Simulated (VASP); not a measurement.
# LaAs (Pm-3m) in VASP: notebook

One crystal, LaAs, is run at these levels: PBEsol; tasks: single point.

Everything below comes from runs of VASP 6.6.1. Logs are shortened: lines on timing, memory, paths and dates and some standing lists are left out, and cuts for length are marked.

## 1. The crystal as given

The structure is cubic, space group Pm-3m (No. 221). The conventional cell has a = 3.744 Å, b = 3.744 Å, c = 3.744 Å, α = 90.00°, β = 90.00°, γ = 90.00°. La (site symmetry m-3m) has 8 As at 3.24 Å as nearest neighbours. Around As (site symmetry m-3m) lie 8 La at 3.24 Å.

The cell was built by a generator and needn't be a form met in nature.

## 2. Single point, PBEsol

INCAR

```
SYSTEM = LaAs
PREC     = Accurate       ! precision mode
ENCUT    = 520            ! plane-wave cutoff, eV
EDIFF    = 1E-7           ! SCF threshold, eV
ISMEAR   = -1             ! smearing method
SIGMA    = 0.02           ! smearing width, eV
LREAL    = .FALSE.        ! projectors in reciprocal space
LASPH    = .TRUE.         ! aspherical terms in the spheres
NELM     = 100            ! most SCF steps
ALGO     = Normal         ! electronic algorithm
ISIF     = 2              ! what is computed and relaxed
LWAVE    = .FALSE.        ! write WAVECAR
LCHARG   = .FALSE.        ! write CHGCAR
GGA      = PS             ! functional
NBANDS   = 15             ! bands
```

KPOINTS

```
Automatic mesh
0
G
  6 6 6
  0 0 0
```

POSCAR

```
LaAs
1.0
    3.7440549188      0.0000000000      0.0000000000
    0.0000000000      3.7440549188      0.0000000000
    0.0000000000      0.0000000000      3.7440549188
La As
1 1
Direct
    0.0000000000      0.0000000000      0.0000000000
    0.5000000000      0.5000000000      0.5000000000
```

Potentials or basis: VASP PAW PBE potentials, release 64 (La, As).

Command:

```bash
cat potpaw_PBE.64/La/POTCAR potpaw_PBE.64/As/POTCAR > POTCAR
mpirun -np 1 vasp_std > vasp.out
```

OUTCAR:

```text
SYSTEM = LaAs
   PREC = Accurate
   ENCUT = 520
   EDIFF = 1E-7
   ISMEAR = -1
   LREAL = .FALSE.
   LASPH = .TRUE.
   NELM = 100
   ISIF = 2
   GGA = PS

 ion  position               nearest neighbor table
   1  0.000  0.000  0.000-   2 3.24   2 3.24   2 3.24   2 3.24   2 3.24   2 3.24   2 3.24   2 3.24

   2  0.500  0.500  0.500-   1 3.24   1 3.24   1 3.24   1 3.24   1 3.24   1 3.24   1 3.24   1 3.24

  LATTYP: Found a simple cubic cell.
 ALAT       =     3.7440549188

  Lattice vectors:

 A1 = (   3.7440549188,   0.0000000000,   0.0000000000)
 A2 = (   0.0000000000,   3.7440549188,   0.0000000000)
 A3 = (   0.0000000000,   0.0000000000,   3.7440549188)

Analysis of symmetry for initial positions (statically):
=====================================================================
 Subroutine PRICEL returns:
 Original cell was already a primitive cell.

 Routine SETGRP: Setting up the symmetry group for a
 simple cubic supercell.

 Subroutine GETGRP returns: Found 48 space group operations
 (whereof 48 operations were pure point group operations)
 out of a pool of 48 trial point group operations.

The static configuration has the point symmetry O_h .

Analysis of symmetry for dynamics (positions and initial velocities):
=====================================================================
 Subroutine PRICEL returns:
 Original cell was already a primitive cell.

 Routine SETGRP: Setting up the symmetry group for a
 simple cubic supercell.

 Subroutine GETGRP returns: Found 48 space group operations
 (whereof 48 operations were pure point group operations)
 out of a pool of 48 trial point group operations.

The dynamic configuration has the point symmetry O_h .

 Subroutine INISYM returns: Found 48 space group operations
 (whereof 48 operations are pure point group operations),
 and found     1 'primitive' translations

----------------------------------------------------------------------------------------

                                     Primitive cell

  volume of cell :      52.4840

  direct lattice vectors                    reciprocal lattice vectors
     3.744054919  0.000000000  0.000000000     0.267090099  0.000000000  0.000000000
     0.000000000  3.744054919  0.000000000     0.000000000  0.267090099  0.000000000
     0.000000000  0.000000000  3.744054919     0.000000000  0.000000000  0.267090099

  length of vectors
     3.744054919  3.744054919  3.744054919     0.267090099  0.267090099  0.267090099

  position of ions in fractional coordinates (direct lattice)
     0.000000000  0.000000000  0.000000000
     0.500000000  0.500000000  0.500000000

  ion indices of the primitive-cell ions
   primitive index   ion index
                 1           1
                 2           2

----------------------------------------------------------------------------------------

 KPOINTS: Automatic mesh

Automatic generation of k-mesh.
 Grid dimensions read from file:
 generate k-points for:    6    6    6

 Generating k-lattice:

  Cartesian coordinates                     Fractional coordinates (reciprocal lattice)
     0.044515017  0.000000000  0.000000000     0.166666667  0.000000000  0.000000000
     0.000000000  0.044515017  0.000000000     0.000000000  0.166666667  0.000000000
     0.000000000  0.000000000  0.044515017     0.000000000  0.000000000  0.166666667

  Length of vectors
     0.044515017  0.044515017  0.044515017

  Shift w.r.t. Gamma in fractional coordinates (k-lattice)
     0.000000000  0.000000000  0.000000000

 Subroutine IBZKPT returns following result:
 ===========================================

 Found     20 irreducible k-points:

 Following reciprocal coordinates:
            Coordinates               Weight
  0.000000  0.000000  0.000000      1.000000
  0.166667  0.000000  0.000000      6.000000
  0.333333  0.000000  0.000000      6.000000
  0.500000  0.000000  0.000000      3.000000
  0.166667  0.166667  0.000000     12.000000
  0.333333  0.166667  0.000000     24.000000
[... 12 lines left out ...]
  0.500000  0.500000  0.333333      6.000000
  0.500000  0.500000  0.500000      1.000000
   k-points           NKPTS =     20   k-points in BZ     NKDIM =     20   number of bands    NBANDS=     15
   number of dos      NEDOS =    301   number of ions     NIONS =      2
   total plane-waves  NPLWV =  21952
   dimension x,y,z NGX =    28 NGY =   28 NGZ =   28
   dimension x,y,z NGXF=    56 NGYF=   56 NGZF=   56
   ions per type =               1   1
   NGX,Y,Z   is equivalent  to a cutoff of  12.43, 12.43, 12.43 a.u.
   NGXF,Y,Z  is equivalent  to a cutoff of  24.87, 24.87, 24.87 a.u.
 SYSTEM =  LaAs
   PREC   = accura    normal or accurate (medium, high low for compatibility)
   ISTART =      0    job   : 0-new  1-cont  2-samecut
   ICHARG =      2    charge: 1-file 2-atom 10-const
   ISPIN  =      1    spin polarized calculation?
   LNONCOLLINEAR =      F non collinear calculations
   LSORBIT =      F    spin-orbit coupling
   LASPH  =      T    aspherical Exc in radial PAW
   ENCUT  =  520.0 eV  38.22 Ry    6.18 a.u.   6.96  6.96  6.96*2*pi/ulx,y,z
   NELM   =    100;   NELMIN=  2; NELMDL= -5     # of ELM steps
   EDIFF  = 0.1E-06   stopping-criterion for ELM
   LREAL  =      F    real-space projection
   EDIFFG = 0.1E-05   stopping-criterion for IOM
   NSW    =      0    number of steps for IOM
   IBRION =     -1    ionic relax: 0-MD 1-quasi-New 2-CG
   NFREE  =      0    steps in history (QN), initial steepest desc. (CG)
   ISIF   =      2    stress and relaxation
   ISYM   =      2    0-nonsym 1-usesym 2-fastsym
   POTIM  = 0.5000    time-step for ionic-motion
   TEBEG  =    0.0;   TEEND  =   0.0 temperature during run
   PSTRESS=    0.0 pullay stress
   NELECT =      16.0000    total number of electrons
   NUPDOWN=      -1.0000    fix difference up-down
   EMIN   =  10.00;   EMAX   =-10.00  energy-range for DOS
   EFERMI =   0.00;   METHOD = LEGACY
   ISMEAR =    -1;   SIGMA  =   0.02  broadening in eV -4-tet -1-fermi 0-gaus
   EFERMI_NEDOS =   21; number of points for ismear=-14 and -15
   IALGO  =     38    algorithm
   IMIX   =      4    mixing-type and parameters
     AMIX     =   0.40;   BMIX     =  1.00
     AMIX_MAG =   1.60;   BMIX_MAG =  1.00
  volume/ion in A,a.u.               =      26.24       177.09
  Fermi-wavevector in a.u.,A,eV,Ry     =   1.101808  2.082115 16.517214  1.213981
  Thomas-Fermi vector in A             =   2.238241
   LORBIT       =      0    0 simple, 1 ext, 2 COOP (PROOUT), +10 PAW based schemes
   GGA     = PS    functional components
   LHFCALC =     F    Hartree Fock is set to
   AEXX    =    0.0000 exact exchange contribution
   IVDW    =     0    specifies the selected vdW correction
   LEPSILON=     F    determine dielectric tensor
   LRPA    =     F    only Hartree local field effects (RPA)
 non-spin polarized calculation
  energy-cutoff  :      520.00
  volume of cell :       52.48
 maximum number of plane-waves:      1434
 NGX is ok and might be reduce to    28
   NGX = 13   NGY = 13   NGZ = 13

 number of electron      15.9999998 magnetization

 Free energy of the ion-electron system (eV)
  ---------------------------------------------------
  ext. energy  EPLUGINS =         0.00000000
  ---------------------------------------------------
  free energy    TOTEN  =       -12.86775155 eV

  energy without entropy =      -12.86462259  energy(sigma->0) =      -12.86618707

 E-fermi :   7.4744     XC(G=0): -10.3254

 val. band max:        7.4591480218   @ k =   0.5000   0.5000   0.0000
 cond. band min:       7.4825641834   @ k =   0.5000   0.3333   0.0000
 fundamental gap:      0.0234161616
 Fermi energy:         7.4744291253

 k-point     1 :       0.0000    0.0000    0.0000
  band No.  band energies     occupation
      1     -25.1875      2.00000
      2      -8.5659      2.00000
      3      -8.5659      2.00000
      4      -8.5659      2.00000
      5      -3.1454      2.00000
      6       6.7361      2.00000
      7       6.7361      2.00000
      8       7.7217      0.00001
      9       7.7217      0.00001
     10       7.7217      0.00001
     11       9.6585      0.00000
     12       9.6585      0.00000
     13       9.6585      0.00000
     14       9.9293      0.00000
     15      10.5089      0.00000

 k-point     2 :       0.1667    0.0000    0.0000
  band No.  band energies     occupation
      1     -25.1696      2.00000
      2      -8.8382      2.00000
      3      -8.5414      2.00000
      4      -8.5414      2.00000
      5      -2.8161      2.00000
      6       5.8232      2.00000
      7       6.9066      2.00000
      8       7.4507      1.53270
      9       7.4507      1.53270
     10       8.0999      0.00000
     11       9.5795      0.00000
     12       9.6555      0.00000
     13       9.6555      0.00000
     14       9.8953      0.00000
     15      10.2270      0.00000

 k-point     3 :       0.3333    0.0000    0.0000
  band No.  band energies     occupation
      1     -25.1333      2.00000
      2      -9.3192      2.00000
      3      -8.4919      2.00000
      4      -8.4919      2.00000
      5      -2.1274      2.00000
      6       4.1461      2.00000
      7       6.9218      2.00000
      8       6.9218      2.00000
      9       7.3343      1.99819
     10       9.2359      0.00000
     11       9.3398      0.00000
     12       9.6615      0.00000
     13       9.6615      0.00000
     14       9.8351      0.00000
     15      10.0544      0.00000

 k-point     4 :       0.5000    0.0000    0.0000
  band No.  band energies     occupation
      1     -25.1149      2.00000
      2      -9.5362      2.00000
      3      -8.4667      2.00000
      4      -8.4667      2.00000
      5      -1.7317      2.00000
      6       3.3740      2.00000
      7       6.6723      2.00000
      8       6.6723      2.00000
      9       7.6346      0.00067
     10       9.1339      0.00000
     11       9.5254      0.00000
     12       9.6690      0.00000
     13       9.6690      0.00000
     14       9.8082      0.00000
     15      10.0317      0.00000
[... 235 lines left out ...]
 k-point    18 :       0.5000    0.3333    0.3333
  band No.  band energies     occupation
      1     -25.0144      2.00000
      2      -9.2049      2.00000
      3      -8.9983      2.00000
      4      -8.9645      2.00000
      5      -1.7306      2.00000
      6       4.1830      2.00000
      7       4.3051      2.00000
      8       5.3197      2.00000
      9       9.4351      0.00000
     10       9.5062      0.00000
     11       9.6330      0.00000
     12       9.9225      0.00000
     13       9.9383      0.00000
     14       9.9857      0.00000
     15      10.0563      0.00000

 k-point    19 :       0.5000    0.5000    0.3333
  band No.  band energies     occupation
      1     -24.9978      2.00000
      2      -9.1572      2.00000
      3      -9.1572      2.00000
      4      -8.9459      2.00000
      5      -1.5999      2.00000
      6       4.0621      2.00000
      7       4.0621      2.00000
      8       4.4713      2.00000
      9       9.5287      0.00000
     10       9.6535      0.00000
     11       9.6535      0.00000
     12       9.9523      0.00000
     13       9.9523      0.00000
     14       9.9822      0.00000
     15      10.0359      0.00000

 k-point    20 :       0.5000    0.5000    0.5000
  band No.  band energies     occupation
      1     -24.9814      2.00000
      2      -9.1174      2.00000
      3      -9.1174      2.00000
      4      -9.1174      2.00000
      5      -1.3254      2.00000
      6       3.6905      2.00000
      7       3.6905      2.00000
      8       3.6905      2.00000
      9       9.6723      0.00000
     10       9.6723      0.00000
     11       9.6723      0.00000
     12       9.9693      0.00000
     13       9.9693      0.00000
     14       9.9693      0.00000
     15      10.0316      0.00000

------------------------ aborting loop because EDIFF is reached ----------------------------------------

  FORCE on cell =-STRESS in cart. coord.  units (eV):
  Direction    XX          YY          ZZ          XY          YZ          ZX
  --------------------------------------------------------------------------------------
  -------------------------------------------------------------------------------------
  Total       -1.0130367     -1.0130367     -1.0130367      0.0000000     -0.0000000      0.0000000
  in kB      -30.9249597    -30.9249597    -30.9249597      0.0000000     -0.0000000      0.0000000
  external PRESSURE =     -30.9249597 kB  Pullay stress =       0.0000000 kB

 VOLUME and BASIS-vectors are now :
 -----------------------------------------------------------------------------
  energy-cutoff  :      520.00
  volume of cell :       52.48
      direct lattice vectors                 reciprocal lattice vectors
     3.744054919  0.000000000  0.000000000     0.267090099  0.000000000  0.000000000
     0.000000000  3.744054919  0.000000000     0.000000000  0.267090099  0.000000000
     0.000000000  0.000000000  3.744054919     0.000000000  0.000000000  0.267090099

 POSITION                                       TOTAL-FORCE (eV/Angst)
 -----------------------------------------------------------------------------------
      0.00000      0.00000      0.00000         0.000000      0.000000      0.000000
      1.87203      1.87203      1.87203         0.000000      0.000000      0.000000
 -----------------------------------------------------------------------------------
    total drift:                                0.000000      0.000000      0.000000

  FREE ENERGIE OF THE ION-ELECTRON SYSTEM (eV)
  ---------------------------------------------------
  free  energy   TOTEN  =       -12.8677515455 eV

  energy  without entropy=      -12.8646225882  energy(sigma->0) =      -12.86618707
```

Wall time 13 s (1 thread of Intel Xeon Platinum 8488C (Sapphire Rapids), shared host); peak memory 0.17 GiB.

What came out:

- Free energy: -12.8678 eV
- Pressure: -3.1 GPa
- Band gap on the k mesh: none (metal or under the smearing width)

Levels at points of the mesh, in eV from the Fermi level:
| k point | band 6 | band 7 | band 8 | band 9 | band 10 | band 11 |
| --- | --- | --- | --- | --- | --- | --- |
| (0.00, 0.00, 0.00) | -0.74 | -0.74 | 0.25 | 0.25 | 0.25 | 2.18 |
| (0.50, 0.00, 0.00) | -4.10 | -0.80 | -0.80 | 0.16 | 1.66 | 2.05 |
| (0.50, 0.50, 0.00) | -1.85 | -1.85 | -0.02 | 0.46 | 2.12 | 2.12 |
| (0.50, 0.50, 0.50) | -3.78 | -3.78 | -3.78 | 2.20 | 2.20 | 2.20 |

Caveat: the PAW data sets were made with another functional, which shifts forces and pressure a little. Spin-orbit coupling is left out, which matters for the levels of La.

## 3. Single point, PBEsol

INCAR

```
SYSTEM = LaAs
PREC = Accurate
ENCUT = 520
EDIFF = 1E-6
ISMEAR = 0
SIGMA = 0.05
LREAL = .FALSE.
LASPH = .TRUE.
NELM = 100
ALGO = Normal
ISIF = 2
LWAVE = .FALSE.
LCHARG = .TRUE.
GGA = PS
LELF = .TRUE.
LVHAR = .TRUE.
NBANDS = 15
```

KPOINTS

```
regular mesh
0
G
  6 6 6
  0 0 0
```

POSCAR is that of step 2.

Potentials or basis: VASP PAW PBE potentials, release 64 (La, As).

Command:

```bash
cat potpaw_PBE.64/La/POTCAR potpaw_PBE.64/As/POTCAR > POTCAR
mpirun -np 1 vasp_std > vasp.out
```

Run time: 11 s. Hardware: 1 thread of Intel Xeon Platinum 8488C (Sapphire Rapids), shared host; peak memory 0.17 GiB.

The run converged. Its results:

* Free energy: -12.8678 eV
* Pressure: -3.1 GPa
* Band gap on the k mesh: none (metal or under the smearing width)

Levels at points of the mesh, in eV from the Fermi level:
```
           k point  band 5  band 6  band 7  band 8  band 9  band 10  band 11  band 12
(0.00, 0.00, 0.00)  -10.62   -0.74   -0.74    0.25    0.25     0.25     2.18     2.18
(0.50, 0.00, 0.00)   -9.21   -4.10   -0.80   -0.80    0.16     1.66     2.05     2.19
(0.50, 0.50, 0.00)   -9.69   -1.85   -1.85   -0.02    0.46     2.12     2.12     2.24
(0.50, 0.50, 0.50)   -8.80   -3.78   -3.78   -3.78    2.20     2.20     2.20     2.49
```

Caveat: the PAW data sets were made with another functional, which shifts forces and pressure a little. Spin-orbit coupling is left out, which matters for the levels of La.

## 4. Single point, PBEsol, collinear spin, zero start

INCAR

```
SYSTEM = LaAs
PREC = Accurate
ENCUT = 520
EDIFF = 1E-6
ISMEAR = -1
SIGMA = 0.02
LREAL = .False.
LASPH = .True.
NELM = 150
ALGO = Normal
ISIF = 2
LWAVE = .False.
LCHARG = .True.
ISPIN = 2
MAGMOM = 0 0
LORBIT = 11
LMAXMIX = 6
GGA = PS
LELF = .True.
LVHAR = .True.
NBANDS = 19
```

KPOINTS

```
Automatic mesh
0
Gamma
  6 6 6
  0 0 0
```

POSCAR is that of step 3.

Command:

```bash
cat potpaw_PBE.64/La/POTCAR potpaw_PBE.64/As/POTCAR > POTCAR
mpirun -np 1 vasp_std > vasp.out
```

Run time: 28 s. Hardware: 1 thread of Intel Xeon Platinum 8488C (Sapphire Rapids), shared host; peak memory 0.2 GiB.

It converged, with:

```yaml
Free_energy: -12.8678 eV
Pressure: -3.1 GPa
Band_gap_on_the_k_mesh: none (metal or under the smearing width)
Net_moment: 0.00 μB per cell
Valence_electrons_inside_the_program's_atomic_spheres: La 8.51; As 2.79
```

Levels at points of the mesh, in eV from the Fermi level:
Spin up:
```csv
k point,band 4,band 5,band 6,band 7,band 8,band 9,band 10,band 11,band 12,band 13
"(0.00, 0.00, 0.00)",-16.04,-10.62,-0.74,-0.74,0.25,0.25,0.25,2.18,2.18,2.18
"(0.50, 0.00, 0.00)",-15.94,-9.21,-4.10,-0.80,-0.80,0.16,1.66,2.05,2.19,2.19
"(0.50, 0.50, 0.00)",-15.86,-9.69,-1.85,-1.85,-0.02,0.46,2.12,2.12,2.24,2.24
"(0.50, 0.50, 0.50)",-16.59,-8.80,-3.78,-3.78,-3.78,2.20,2.20,2.20,2.49,2.49
```
Spin down:
```tsv
k point	band 6	band 7	band 8	band 9	band 10	band 11
(0.00, 0.00, 0.00)	-0.74	-0.74	0.25	0.25	0.25	2.18
(0.50, 0.00, 0.00)	-4.10	-0.80	-0.80	0.16	1.66	2.05
(0.50, 0.50, 0.00)	-1.85	-1.85	-0.02	0.46	2.12	2.12
(0.50, 0.50, 0.50)	-3.78	-3.78	-3.78	2.20	2.20	2.20
```

Caveat: the PAW data sets were made with another functional, which shifts forces and pressure a little.

## 5. The runs side by side

| spin | smearing | gap on the mesh (eV) | pressure (GPa) |
| --- | --- | --- | --- |
| off | fermi-dirac 0.02 eV | none | -3.1 |
| off | gaussian 0.05 eV | none | -3.1 |
| collinear, zero start | fermi-dirac 0.02 eV | none | -3.1 |

Alike in all rows: task single point; level PBEsol; potentials or basis VASP PAW PBE potentials, release 64 (La, As); cell as given; k mesh 6 × 6 × 6; cutoff (eV) 520.

Every run on the cell as given and a fine mesh finds a metal.

Caveats: the PAW data sets were made with another functional, which shifts forces and pressure a little.

Absolute energies hang on the potentials; compare differences alone.
